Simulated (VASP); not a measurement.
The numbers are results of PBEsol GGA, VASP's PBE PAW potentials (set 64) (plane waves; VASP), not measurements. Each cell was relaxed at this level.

Question: Which of these has an unstable (imaginary) mode at Γ?
A) Mg3Al, Pmm2 (25)
B) PtAu, P-6m2 (187)
C) ZrPbO3, Pm-3m (221)
D) SiS2, I-42d (122)

Answer: C, ZrPbO3, Pm-3m (221). Its optical Γ-point modes are 134i (×3), 69 (×3), 155 (×3), 555 (×3) cm⁻¹.
